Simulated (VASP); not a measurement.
Level of theory: PBEsol GGA, VASP's PBE PAW potentials (set 64) (plane waves; VASP).

VASP ran on this input.

File POSCAR:
```
Fe
1
    0.0000000000     1.7007971250     1.7007971250
    1.7007971250     0.0000000000     1.7007971250
    1.7007971250     1.7007971250     0.0000000000
Fe
1
Direct
  0.0000000000   0.0000000000   0.0000000000
```

KPOINTS:
```
Regular mesh
0
Gamma
16 16 16
0 0 0
```

INCAR:
```
# general
SYSTEM   =  Fe
PREC     =  Accurate
ENCUT    =  400
LREAL    =  F
LASPH    =  T

# electronic loop
EDIFF    =  1E-6
NELM     =  100
ALGO     =  Normal
LMAXMIX  =  4

# smearing
ISMEAR   =  1
SIGMA    =  0.1

# functional
GGA      =  PS

# ions
IBRION   =  2
NSW      =  60
ISIF     =  3
EDIFFG   =  -0.01

# output
LWAVE    =  F
LCHARG   =  F
```

POTCAR, in this order: Fe (PBE.64 set). Program: vasp_std.

Output of the run:

**OSZICAR**
```
       N       E                     dE             d eps       ncg     rms          rms(c)
DAV:   1     0.846463254307E+01    0.84646E+01   -0.38429E+03  2408   0.110E+03
DAV:   2    -0.104671055345E+02   -0.18932E+02   -0.18287E+02  2416   0.121E+02
DAV:   3    -0.105675570843E+02   -0.10045E+00   -0.10043E+00  3096   0.123E+01
DAV:   4    -0.105679694895E+02   -0.41241E-03   -0.41241E-03  2760   0.584E-01
DAV:   5    -0.105679721370E+02   -0.26474E-05   -0.26467E-05  3056   0.324E-02    0.135E+01
DAV:   6    -0.897143739620E+01    0.15965E+01   -0.15372E+01  2352   0.716E+01    0.166E+00
DAV:   7    -0.887594904421E+01    0.95488E-01   -0.60003E-01  2352   0.140E+01    0.800E-01
DAV:   8    -0.886045466812E+01    0.15494E-01   -0.70169E-03  3400   0.825E-01    0.374E-01
DAV:   9    -0.885460542117E+01    0.58492E-02   -0.32473E-03  3032   0.498E-01    0.461E-02
DAV:  10    -0.885461983807E+01   -0.14417E-04   -0.86501E-06  2680   0.308E-02    0.129E-02
DAV:  11    -0.885462062996E+01   -0.79189E-06   -0.15218E-06  1720   0.243E-02
   1 F= -.88546206E+01 E0= -.88547695E+01  d E =-.885462E+01
       N       E                     dE             d eps       ncg     rms          rms(c)
DAV:   1    -0.885512977935E+01   -0.50994E-03   -0.14482E-02  2320   0.235E+00    0.192E-01
DAV:   2    -0.885465002216E+01    0.47976E-03   -0.49140E-03  2336   0.119E+00    0.369E-02
DAV:   3    -0.885460691936E+01    0.43103E-04   -0.21094E-04  2360   0.271E-01    0.208E-02
DAV:   4    -0.885459769307E+01    0.92263E-05   -0.13609E-05  2808   0.365E-02    0.259E-03
DAV:   5    -0.885459753502E+01    0.15806E-06   -0.60326E-08  1184   0.357E-03
   2 F= -.88545975E+01 E0= -.88547449E+01  d E =0.230949E-04
       N       E                     dE             d eps       ncg     rms          rms(c)
DAV:   1    -0.885486135230E+01   -0.26366E-03   -0.62289E-03  2320   0.155E+00    0.125E-01
DAV:   2    -0.885465240259E+01    0.20895E-03   -0.21068E-03  2336   0.779E-01    0.239E-02
DAV:   3    -0.885463481999E+01    0.17583E-04   -0.88081E-05  2344   0.175E-01    0.138E-02
DAV:   4    -0.885462969403E+01    0.51260E-05   -0.59987E-06  2720   0.235E-02    0.174E-03
DAV:   5    -0.885462979998E+01   -0.10595E-06   -0.22871E-08  1160   0.176E-03
   3 F= -.88546298E+01 E0= -.88547781E+01  d E =-.917001E-05
```

**OUTCAR**
```
------------------------ aborting loop because EDIFF is reached ----------------------------------------
  FORCE on cell =-STRESS in cart. coord.  units (eV):
  Direction    XX          YY          ZZ          XY          YZ          ZX
  --------------------------------------------------------------------------------------
  Total        0.0011436      0.0011436      0.0011436      0.0000000     -0.0000000      0.0000000
  in kB        0.1863900      0.1863900      0.1863900      0.0000000     -0.0000000      0.0000000
  external PRESSURE =       0.1863900 kB  Pullay stress =       0.0000000 kB
  volume of cell :        9.83
      direct lattice vectors                 reciprocal lattice vectors
    -0.000000000  1.700257978  1.700257978    -0.294073021  0.294073021  0.294073021
     1.700257978 -0.000000000  1.700257978     0.294073021 -0.294073021  0.294073021
     1.700257978  1.700257978 -0.000000000     0.294073021  0.294073021 -0.294073021
 POSITION                                       TOTAL-FORCE (eV/Angst)
 -----------------------------------------------------------------------------------
      0.00000      0.00000      0.00000         0.000000     -0.000000     -0.000000
 -----------------------------------------------------------------------------------
    total drift:                                0.000000      0.000000      0.000000
  FREE ENERGIE OF THE ION-ELECTRON SYSTEM (eV)
  ---------------------------------------------------
  free  energy   TOTEN  =        -8.8546298000 eV

  energy  without entropy=       -8.8550746037  energy(sigma->0) =       -8.85477807

 reached required accuracy - stopping structural energy minimisation
```
(Selected blocks of OUTCAR.)

File CONTCAR:
```
Fe
   1.00000000000000
    -0.0000000000000000    1.7002579776486699    1.7002579776486699
     1.7002579776486699   -0.0000000000000000    1.7002579776486699
     1.7002579776486699    1.7002579776486699   -0.0000000000000000
  Fe
     1
Direct
     0.0000000000000000    0.0000000000000000    0.0000000000000000
```

The structure comes from a measured Fe entry (Fm-3m) of the Crystallography Open Database, whose conditions weren't checked. This run relaxes it. Symmetry was kept, so distortions that lower it aren't found. The start is the result of an earlier pass. The run is not spin-polarised, so no magnetic state was tried.
